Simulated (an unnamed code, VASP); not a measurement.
## SnO2 in two plane-wave programs

One calculation is typed for both programs; each brings its own data sets. How far apart do they land? The cell is taken from a series of runs on this material, whose earlier steps may have relaxed, scaled, displaced or heated it; both programs get it as it stands.

Calculated with the unnamed code; plane waves, with VASP 6.6.1 beside it; LDA.

## (1) Starting point

The cell holds 3 atoms: 1 Sn and 2 O. Its edges and angles: a = 3.171 Å, b = 3.171 Å, c = 28.308 Å, α = 90.0°, β = 90.0°, γ = 120.0°. Vacuum lies along c.

## (2) the unnamed code: zone-centre phonons, LDA

The unnamed code runs on its default PAW (the set named soft_2) files.

Second derivatives magnify differences that forces hide, and they need a tight electronic threshold.

Input file input.yaml:

```yaml
crystal:
  lattice:
    - [3.1705319259, 0.0, 0.0]
    - [-1.585265963, 2.7457611913, 0.0]
    - [0.0, 0.0, 28.308]
  atoms:
    - { symbol: Sn, position: [0.0, 0.0, 0.3532570298], spin: 1.0 }
    - { symbol: O, position: [0.3333333333, 0.6666666667, 0.3882431038] }
    - { symbol: O, position: [0.6666666667, 0.3333333333, 0.3182709558] }
  periodic: [true, true, false]
kpoints:
  mp_grid: { grid: [12, 12, 1] }
hamiltonian:
  xc: lda
scf:
  occupations: { method: gaussian, width: 0.05 }
output:
  eigenvalues: true
  populations: true
magnetization:
  spin_polarized: true
phonons:
  method: dfpt
```

Run with:

```console
$ dft run input.yaml --threads 8 --pin off --max-ram 14336MiB --backend cpu --events-out ev --progress --plain --runs-dir out
```

Numbers of over 12 decimals in the logs are rounded to 6 here.

What it wrote:

```text
Warning: crystal.symmetry: narrowed to the stabiliser of the run's FFT grids — unitary ops 12 → 6. A phonons.method: dfpt run fills in the rows of the dynamical matrix that it does not solve by its symmetry operations, which is exact only for operations that map its FFT grids onto themselves: filled in by any other, the frequencies could depend on the order in which like atoms are typed, or, by more than the grids' own error, on where the crystal sits among the grids' points. Excluded: 6 operations. The run can therefore solve more perturbations, solve them on more k-points, or both, and cost more. [rest of the remark cut]
Engine: dft, aarch64-unknown-linux-gnu
Pseudopotentials: kind: paw
Pseudopotential: Sn, paw, valence charge 14, recommended cutoff 420 eV (normal), Sn.paw
Pseudopotential: O, paw, valence charge 6, recommended cutoff 420 eV (normal), O.paw
Functional definition: SPW92
  exchange = slater_x
  correlation = pw_c
Crystal: 3 atoms, lattice volume = 246.436 Å³
Basis set: ecut = 420 eV, 4811 PW (Γ), exchange–correlation on 48×48×384 points (8 copies of the dense FFT grid, shifted against one another)
Bands: 18, of which v1, the nominal top of the filled ones, is band 13 counted from 1 (12 counted from 0)
Symmetry: 12 space group operations
Space group: P-3m1 (ITA 164), of the structure as read, at distance tolerance 6.3e-5 Å
Magnetic group: BNS 164.85 (UNI 1315), of the structure as read, at distance tolerance 6.3e-5 Å
k-points: 19 of 144
Non-local potential: Sn, projectors of the file, l = 0: 2, l = 1: 2, l = 2: 2, l = 3: 2
Non-local potential: O, projectors of the file, l = 0: 2, l = 1: 2, l = 2: 1
PAW form: soft (Blöchl's): semilocal exchange-correlation on the pseudo side does not see the compensation charge
PAW frozen core: Sn, regenerated for the run's functional, and the local potential with it (the file was generated under x = pbe(κ = 0.804, μ = 0.219515), c = pbe(β = 0.066725))
PAW frozen core: O, regenerated for the run's functional, and the local potential with it (the file was generated under x = pbe(κ = 0.804, μ = 0.219515), c = pbe(β = 0.066725))
PAW one-centre angular grid: Sn, 590 points (default); XC on 64 Gauss nodes
PAW one-centre angular grid: O, 110 points (default); XC on 64 Gauss nodes
Initial density: superposition of atomic densities (neutral atoms: chi_scale 0, normalization atom)
Starting moments: Σ|m| = 1 μB on 1 of 3 sites
Initial wavefunctions: pseudopotential atomic-orbital guess
Functional: x = slater, c = lda
SCF 1 converged in 13 iterations: F = -6989.457447 eV  dr2 = 2.77e-11
  greatest PAW one-centre occupation: 0.997 electrons in one spin orbital (limit 2), on the Sn atom at site 0 (counted from 0), in its partial waves of l = 2
Bands: 17, of which v1, the nominal top of the filled ones, is band 13 counted from 1 (12 counted from 0)
k-points: 43 of 144 (irreducible under 2 space group operations, time reversal used)
Initial density: read from a saved state, or passed on in memory by an earlier SCF of this step, an earlier step, the calling program or the single point that the run made first
Stability of the state it starts from, as read at its close in the collinear treatment: not read negative (Ritz values of 1 − χ₀K, real part plus size of imaginary part, from 0.73 to 0.81, by its mixing steps under the symmetry group of the SCF that read it); its run was given moments
iter 1 solved again at ethr=1.28e-7 eV; its pass at ethr=3.10e-3 eV (dr2=3.33e-5 eV) is discarded
SCF iter   1: F=—  HF=-6989.457445 eV  |F-HF|=—  |Δ(HF+E_count)|=         —  Δρ=3.88e-7 (↑3.88e-7 ↓3.88e-7)  dr2=1.11e-9  dr2_m=0.00e0  M=0.000 μB ∫|m|=0.000 μB  β_m=0.30  ethr=1.28e-7  ⟨swp⟩=7.0  Hψ=11088  notcnv=0
eigensolver tolerance schedule: the retry pair's looser diagonalisation over-reported the residual by 30078.05 of it (diagonalisation noise at an unbounded share of the residual, at the tolerance the schedule requests for it); recorded, not acted on — ethr = c·dr2/N_el stays at c = 1.0e-1
preconditioner: auto → none  [insulator: Δε(μ)=2.869 eV  Ē_g=19.412 eV  σ=0.050 eV  W_gap=1.00  n_scr=16 (ndim 8)  ℏωp=12.1 eV  f_vac=0.821  D(μ)=0.00/eV (n_scr^D=0)  ε∞_Penn≈1.4]
SCF iter   2: F=—  HF=-6989.457447 eV  |F-HF|=—  |Δ(HF+E_count)|=   1.91e-6  Δρ=2.68e-7 (↑2.68e-7 ↓2.68e-7)  dr2=5.47e-10  dr2_m=0.00e0  M=0.000 μB ∫|m|=0.000 μB  β_m=0.24  ethr=4.26e-12  ⟨swp⟩=7.3  Hψ=3331  notcnv=0
SCF iter   3: F=—  HF=-6989.457447 eV  |F-HF|=—  |Δ(HF+E_count)|=  1.23e-10  Δρ=1.39e-7 (↑1.39e-7 ↓1.39e-7)  dr2=1.45e-10  dr2_m=0.00e0  M=0.000 μB ∫|m|=0.000 μB  β_m=0.40  ethr=2.10e-12  ⟨swp⟩=2.3  Hψ=1026  notcnv=0
SCF iter   4: F=—  HF=-6989.457447 eV  |F-HF|=—  |Δ(HF+E_count)|=  2.18e-11  Δρ=4.75e-8 (↑4.75e-8 ↓4.75e-8)  dr2=1.62e-11  dr2_m=0.00e0  M=0.000 μB ∫|m|=0.000 μB  β_m=0.58  ethr=1.00e-12  ⟨swp⟩=2.6  Hψ=1128  notcnv=0
SCF iter   5: F=-6989.457447 eV  HF=-6989.457447 eV  |F-HF|=1.00e-11  |Δ(HF+E_count)|=  3.09e-11  Δρ=1.91e-8 (↑1.91e-8 ↓1.91e-8)  dr2=2.88e-12  dr2_m=0.00e0  M=0.000 μB ∫|m|=0.000 μB  ethr=1.00e-12  ⟨swp⟩=15.4  Hψ=5646  notcnv=0
SCF 2 converged in 5 iterations: F = -6989.457447 eV  dr2 = 2.88e-12
DFPT response loops at Γ: preconditioner auto → none (the input reference at scf.mixing.eps_inf says where Resta's filter doesn't serve); β = 0.30; Broyden in place of MSR1
SCF converged after 5 iterations
Magnetization: 0.0000 μB (13.0000 up, 13.0000 down)
Absolute magnetization: 0.0000 μB (∫|ρ↑−ρ↓|)
Spin contamination: 0.0000 ħ² per cell (⟨S²⟩ above its minimum at these occupations)
Per-site moments (μB) at R_I (Å): [(0.0, 0.858518), (0.0, 0.858518), (0.0, 0.858518)]
Free energy (F): -6989.457447 eV
Harris-Foulkes:  -6989.457447 eV  (|F-HF|=1.00e-11)
Internal energy: -6989.457447 eV  (E = F + TS)
E sigma→0 (E₀):  -6989.457447 eV
Fermi energy:    -7.224578 eV
--- Per-component energies (eV) ---
  E_band       = -511.740165
  E_kinetic    = 539.363924
  E_local      = -44409.345919  (includes V_loc(G=0)·N_el)
  E_nonlocal   = 74.911127
  E_hartree    = 22005.214277
  E_xc         = -521.115616
  E_vxc        = -282.239326  (∫ρ·V_xc dr)
  E_paw        = -4299.540377  (= ΣΔE_a)
  E_vpaw       = -444.863344  (= ΣTr[D̂ρ^β])
  E_aug_tail   = 0.004929  (compensation charges beyond the density's cutoff)
  E_ewald      = 19620.431466
  E_core_change = 0.618741  (= ΣΔE_core)
  E_smearing   = -0.000000  (= −TS)
  E_closure    = 0.000000  (closes the sum)
  Σ components = -6989.457447   (vs F -6989.457447, Δ=0.00e0)
--- Band table (eV; the first three rows and the last of 86) ---
  k-point 0 ↑: bands = [... 9 lower, -9.9156, -9.3724, -9.3724, -9.3537, -5.7909, -2.7746, -0.2214, -0.2018]
  k-point 1 ↑: bands = [... 9 lower, -10.1097, -9.6784, -9.2873, -9.0795, -5.4236, -2.5202, -0.0988, -0.0791]
  k-point 2 ↑: bands = [... 9 lower, -10.5136, -9.8980, -9.1719, -8.9442, -4.5939, -1.9345, 0.1520, 0.3506]
  k-point 42 ↓: bands = [... 9 lower, -11.9036, -10.6809, -9.1274, -8.6599, -2.3468, 0.5017, 0.8770, 3.0078]
--- Phonons (Γ-DFPT): 6 representative perturbations + reference, on 43 of 144 k-points (Σ response iterations 19) ---
  ASR residual: 8.573e-5 → 0.000e0 eV/Å²; symmetrization residual: 1.336e-5 eV/Å²
  The last average, over the group as it would stand without the narrowing to the FFT grids, took up to 2.025e-6 eV/Å² of the zone centre's force constants
  ASR residual per site (eV/Å²): 4.74e-5 7.82e-5 8.57e-5
  Γ frequencies (cm⁻¹): 0.00 0.00 0.00 414.05 414.05 460.13 460.13 498.05 548.71
  non-analytic LO–TO correction: not included (Born effective charges unavailable; polar crystals: no LO–TO splitting at Γ)
--- Löwdin populations: 3 sites ---
  site symbol       q [e]    m [muB]
     0     Sn     12.3271     0.0000
     1      O      6.7586     0.0000
     2      O      6.7586     0.0000
  spilling = 0.005984 (of n_electrons = 26.000000)
```

Wall time 30 s (8 threads of Arm Neoverse V2, shared host); peak memory 1.4 GiB.

[end of part 1 of 2]

[Lines on the potential files, build, host, timing and source positions are cut from VASP's logs without a mark.]

[Logs are printed without paths, hosts, clocks, repeated set-up lines and the standing remarks that a program may print on its own settings, such as how far it seeks lower states.]

[Hosts, paths, dates, database ids (printed as entryN), source tags and the programs' standing remarks are cut or masked in the printed files.]

[VASP runs that did not converge can be left out without a line of their own.]
